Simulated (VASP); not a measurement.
Computed with PBEsol GGA, VASP's PBE PAW potentials (set 64) (plane waves; VASP 6.6.1).

VASP ran on this input.

KPOINTS:
```
Automatic mesh
0
Gamma
10 10 8
0 0 0
```

### INCAR
```
SYSTEM=PtS2
PREC=Accurate; ENCUT=500; LREAL=.FALSE.
LASPH=.TRUE.
EDIFF=1E-6; NELM=100; ALGO=Normal
LMAXMIX=6
ISMEAR=1; SIGMA=0.1
GGA=PS
IBRION=2; NSW=40; ISIF=3
EDIFFG=-0.02; PSTRESS=450
LWAVE=.FALSE.; LCHARG=.FALSE.
```

### POSCAR
```
PtS2
1.0
  1.7229880335  -2.9843033022   0.0000000000
  1.7229880335   2.9843033022   0.0000000000
  0.0000000000   0.0000000000   3.9649000135
Pt S
1 2
Direct
  1.0000000000   1.0000000000   0.0000000000
  0.3333330000   0.6666670000   0.2975046390
  0.6666670000   0.3333330000   0.7024953610
```

POTCAR, in this order: Pt S (PBE.64 set). Program: vasp_std.

The resulting files:

**OUTCAR**
```
 ion  position               nearest neighbor table
   1  0.000  0.000  0.000-   2 2.31   3 2.31   3 2.31   2 2.31   3 2.31   2 2.31
   2  0.333  0.667  0.298-   1 2.31   1 2.31   1 2.31   3 2.56   3 2.56   3 2.56
   3  0.667  0.333  0.702-   1 2.31   1 2.31   1 2.31   2 2.56   2 2.56   2 2.56
  LATTYP: Found a hexagonal cell.
 ALAT       =     3.4459764891
 C/A-ratio  =     1.1505882371
 Subroutine PRICEL returns:
 Original cell was already a primitive cell.
 Subroutine GETGRP returns: Found 12 space group operations
The static configuration has the point symmetry D_3d.
The dynamic configuration has the point symmetry D_3d.
 Subroutine INISYM returns: Found 12 space group operations
 Subroutine IBZKPT returns following result:
 Found     94 irreducible k-points:

 Following reciprocal coordinates:
            Coordinates               Weight
  0.000000  0.000000  0.000000      1.000000
  0.100000 -0.000000  0.000000      6.000000
  0.200000 -0.000000  0.000000      6.000000
  0.300000  0.000000  0.000000      6.000000
  0.400000 -0.000000  0.000000      6.000000
  0.500000 -0.000000  0.000000      3.000000
  0.100000  0.100000  0.000000      6.000000
  0.200000  0.100000  0.000000     12.000000
  0.300000  0.100000  0.000000     12.000000
  0.400000  0.100000  0.000000     12.000000
  0.200000  0.200000  0.000000      6.000000
  0.300000  0.200000  0.000000     12.000000
  0.400000  0.200000  0.000000      6.000000
  0.300000  0.300000  0.000000      6.000000
  0.000000  0.000000  0.125000      2.000000
  0.100000 -0.000000  0.125000      6.000000
 -0.000000  0.100000  0.125000      6.000000
  0.200000 -0.000000  0.125000      6.000000
 -0.000000  0.200000  0.125000      6.000000
  0.300000  0.000000  0.125000      6.000000
  0.000000  0.300000  0.125000      6.000000
  0.400000 -0.000000  0.125000      6.000000
 -0.000000  0.400000  0.125000      6.000000
  0.500000 -0.000000  0.125000      6.000000
  0.100000  0.100000  0.125000     12.000000
  0.200000  0.100000  0.125000     12.000000
 -0.100000  0.300000  0.125000     12.000000
  0.300000  0.100000  0.125000     12.000000
 -0.100000  0.400000  0.125000     12.000000
  0.400000  0.100000  0.125000     12.000000
 -0.100000  0.500000  0.125000     12.000000
  0.200000  0.200000  0.125000     12.000000
  0.300000  0.200000  0.125000     12.000000
 -0.200000  0.500000  0.125000     12.000000
  0.400000  0.200000  0.125000     12.000000
  0.300000  0.300000  0.125000     12.000000
  0.000000  0.000000  0.250000      2.000000
  0.100000 -0.000000  0.250000      6.000000
 -0.000000  0.100000  0.250000      6.000000
  0.200000 -0.000000  0.250000      6.000000
   k-points           NKPTS =     94   k-points in BZ     NKDIM =     94   number of bands    NBANDS=     15
   number of dos      NEDOS =    301   number of ions     NIONS =      3
   total plane-waves  NPLWV =  23520
   dimension x,y,z NGX =    28 NGY =   28 NGZ =   30
   dimension x,y,z NGXF=    56 NGYF=   56 NGZF=   60
   ions per type =               1   2
   PREC   = accura    normal or accurate (medium, high low for compatibility)
   ISTART =      0    job   : 0-new  1-cont  2-samecut
   ICHARG =      2    charge: 1-file 2-atom 10-const
   ISPIN  =      1    spin polarized calculation?
   LNONCOLLINEAR =      F non collinear calculations
   LSORBIT =      F    spin-orbit coupling
   INIWAV =      1    electr: 0-lowe 1-rand  2-diag
   ENCUT  =  500.0 eV  36.75 Ry    6.06 a.u.   6.28  6.28  7.23*2*pi/ulx,y,z
   NELM   =    100;   NELMIN=  2; NELMDL= -5     # of ELM steps
   EDIFF  = 0.1E-05   stopping-criterion for ELM
   LREAL  =      F    real-space projection
...
```

OSZICAR:
```
       N       E                     dE             d eps       ncg     rms          rms(c)
DAV:   1     0.114155238542E+03    0.11416E+03   -0.10838E+04  2876   0.131E+03
DAV:   2    -0.126910958423E+02   -0.12685E+03   -0.12425E+03  3492   0.258E+02
DAV:   3    -0.173471202194E+02   -0.46560E+01   -0.46308E+01  3562   0.519E+01
DAV:   4    -0.173864170855E+02   -0.39297E-01   -0.39256E-01  3597   0.540E+00
DAV:   5    -0.173868756248E+02   -0.45854E-03   -0.45816E-03  3737   0.547E-01    0.257E+01
DAV:   6    -0.164495383241E+02    0.93734E+00   -0.65768E+00  3072   0.253E+01    0.156E+01
DAV:   7    -0.163035906196E+02    0.14595E+00   -0.11260E+00  2932   0.115E+01    0.703E+00
DAV:   8    -0.162647484011E+02    0.38842E-01   -0.65260E-02  3471   0.260E+00    0.128E+00
DAV:   9    -0.162621745254E+02    0.25739E-02   -0.10482E-02  3464   0.100E+00    0.158E-01
DAV:  10    -0.162621872724E+02   -0.12747E-04   -0.92445E-04  3492   0.280E-01    0.130E-01
DAV:  11    -0.162622104761E+02   -0.23204E-04   -0.88069E-05  3625   0.101E-01    0.423E-02
DAV:  12    -0.162621970441E+02    0.13432E-04   -0.74119E-05  3401   0.919E-02    0.172E-02
DAV:  13    -0.162621970338E+02    0.10299E-07   -0.40055E-06  3095   0.177E-02
   1 F= -.48099848E+01 E0= -.48098376E+01  d E =-.480998E+01
       N       E                     dE             d eps       ncg     rms          rms(c)
DAV:   1    -0.174007746219E+02   -0.11386E+01   -0.94752E+01  3037   0.940E+01    0.260E+01
DAV:   2    -0.138933835506E+02    0.35074E+01   -0.11248E+01  3268   0.342E+01    0.906E+00
DAV:   3    -0.134438321500E+02    0.44955E+00   -0.69514E-01  3338   0.696E+00    0.334E+00
DAV:   4    -0.133480925032E+02    0.95740E-01   -0.35670E-01  3408   0.459E+00    0.179E+00
DAV:   5    -0.133500285376E+02   -0.19360E-02   -0.74396E-03  3513   0.678E-01    0.964E-01
DAV:   6    -0.133501186629E+02   -0.90125E-04   -0.75320E-03  3352   0.542E-01    0.851E-02
DAV:   7    -0.133501030072E+02    0.15656E-04   -0.23758E-04  3569   0.120E-01    0.540E-02
DAV:   8    -0.133501066216E+02   -0.36143E-05   -0.10182E-05  3618   0.257E-02    0.161E-02
DAV:   9    -0.133501051174E+02    0.15041E-05   -0.17560E-06  2796   0.943E-03    0.546E-03
DAV:  10    -0.133501052494E+02   -0.13202E-06   -0.32286E-07  1865   0.381E-03
   2 F= -.38848350E+01 E0= -.38849394E+01  d E =0.925150E+00
       N       E                     dE             d eps       ncg     rms          rms(c)
DAV:   1    -0.183509424798E+02   -0.50008E+01   -0.55705E+01  3100   0.691E+01    0.125E+01
DAV:   2    -0.162249813431E+02    0.21260E+01   -0.84441E+00  3093   0.342E+01    0.109E+01
DAV:   3    -0.159651592787E+02    0.25982E+00   -0.51006E-01  3296   0.685E+00    0.602E+00
DAV:   4    -0.158703313544E+02    0.94828E-01   -0.44985E-01  3065   0.420E+00    0.145E+00
DAV:   5    -0.158700285234E+02    0.30283E-03   -0.13992E-02  3513   0.111E+00    0.923E-01
DAV:   6    -0.158699399996E+02    0.88524E-04   -0.50411E-03  3611   0.631E-01    0.174E-01
DAV:   7    -0.158699549683E+02   -0.14969E-04   -0.18505E-04  3695   0.157E-01    0.437E-02
DAV:   8    -0.158699469573E+02    0.80110E-05   -0.30609E-05  3429   0.438E-02    0.157E-02
DAV:   9    -0.158699467379E+02    0.21945E-06   -0.14925E-06  2267   0.965E-03
   3 F= -.48986363E+01 E0= -.48985998E+01  d E =-.886515E-01
       N       E                     dE             d eps       ncg     rms          rms(c)
DAV:   1    -0.158443210067E+02    0.25626E-01   -0.15751E-02  3023   0.118E+00    0.237E-01
DAV:   2    -0.158437136925E+02    0.60731E-03   -0.24466E-03  3128   0.544E-01    0.136E-01
DAV:   3    -0.158436264439E+02    0.87249E-04   -0.16493E-04  3184   0.131E-01    0.589E-02
DAV:   4    -0.158436053621E+02    0.21082E-04   -0.11100E-04  3149   0.704E-02    0.195E-02
DAV:   5    -0.158436061819E+02   -0.81988E-06   -0.29190E-06  3132   0.162E-02
   4 F= -.48989922E+01 E0= -.48989654E+01  d E =-.890074E-01
       N       E                     dE             d eps       ncg     rms          rms(c)
DAV:   1    -0.157640741637E+02    0.79531E-01   -0.21987E+00  2953   0.104E+01    0.133E+00
DAV:   2    -0.157612933124E+02    0.27809E-02   -0.12282E-01  3737   0.316E+00    0.681E-01
DAV:   3    -0.157597263822E+02    0.15669E-02   -0.34773E-03  3464   0.520E-01    0.255E-01
DAV:   4    -0.157593493170E+02    0.37707E-03   -0.21804E-03  3289   0.330E-01    0.104E-01
DAV:   5    -0.157593686660E+02   -0.19349E-04   -0.82957E-05  3611   0.693E-02    0.648E-02
DAV:   6    -0.157593784628E+02   -0.97968E-05   -0.21497E-05  3501   0.323E-02    0.161E-02
DAV:   7    -0.157593798628E+02   -0.13999E-05   -0.44452E-06  3156   0.165E-02    0.684E-03
DAV:   8    -0.157593796714E+02    0.19134E-06   -0.25061E-07  1662   0.429E-03
   5 F= -.49183898E+01 E0= -.49183964E+01  d E =-.193976E-01
       N       E                     dE             d eps       ncg     rms          rms(c)
DAV:   1    -0.157545771246E+02    0.48027E-02   -0.47587E-03  2995   0.487E-01    0.614E-02
DAV:   2    -0.157545708715E+02    0.62531E-05   -0.26380E-04  3758   0.146E-01    0.345E-02
DAV:   3    -0.157545672808E+02    0.35906E-05   -0.71325E-06  3471   0.237E-02    0.142E-02
DAV:   4    -0.157545663143E+02    0.96651E-06   -0.55612E-06  3156   0.165E-02
   6 F= -.49184306E+01 E0= -.49184280E+01  d E =-.194384E-01
```

### OUTCAR
```
------------------------ aborting loop because EDIFF is reached ----------------------------------------
  FORCE on cell =-STRESS in cart. coord.  units (eV):
  Direction    XX          YY          ZZ          XY          YZ          ZX
  --------------------------------------------------------------------------------------
  Total       10.8462373     10.8462423     10.8433588      0.0000000      0.0000000     -0.0000000
  in kB      450.4194932    450.4197005    450.2999581      0.0000000      0.0000000     -0.0000000
  external PRESSURE =       0.3797173 kB  Pullay stress =     450.0000000 kB
  volume of cell :       38.58
      direct lattice vectors                 reciprocal lattice vectors
     1.697039358 -2.939359068 -0.000000000     0.294630762 -0.170105111  0.000000000
     1.697039358  2.939359068  0.000000000     0.294630762  0.170105111 -0.000000000
     0.000000000  0.000000000  3.867211755     0.000000000 -0.000000000  0.258584237
 POSITION                                       TOTAL-FORCE (eV/Angst)
 -----------------------------------------------------------------------------------
      1.69704     -2.93936      0.00000         0.000000      0.000000      0.000000
      1.69704      0.97979      1.17692        -0.000000      0.000000      0.002659
      1.69704     -0.97979      2.69029         0.000000     -0.000000     -0.002659
 -----------------------------------------------------------------------------------
    total drift:                               -0.000000     -0.000000     -0.000000
  FREE ENERGIE OF THE ION-ELECTRON SYSTEM (eV)
  ---------------------------------------------------
  free  energy   TOTEN  =       -15.7545663143 eV

  energy  without entropy=      -15.7545584987  energy(sigma->0) =      -15.75456371
  enthalpy is  TOTEN    =        -4.9184305645 eV   P V=       10.8361357498

 reached required accuracy - stopping structural energy minimisation
```
(Selected blocks of OUTCAR.)

File CONTCAR:
```
PtS2
   1.00000000000000
     1.6970393584398245   -2.9393590676777652   -0.0000000000000000
     1.6970393584398245    2.9393590676777652    0.0000000000000000
     0.0000000000000000    0.0000000000000000    3.8672117546740079
  Pt              S
     1     2
Direct
     1.0000000000000000    0.0000000000000000    0.0000000000000000
     0.3333330000000032    0.6666669999999968    0.3043332346362072
     0.6666669999999968    0.3333330000000032    0.6956667653637928
```

Energy and stress use the plane-wave basis of the starting cell. The relaxation has no dispersion term. The layers are no longer weakly bound here: the neighbour table of the starting cell puts S atoms of adjacent layers only 2.56 Å apart, far closer than a van der Waals contact.

The compound is PtS2 with the symmetry of the 1T layered structure, its layers pressed together; whether another phase is more stable at this pressure wasn't tested. This run relaxes it under an external pressure of 45 GPa. Symmetry was kept, so distortions that lower it aren't found.
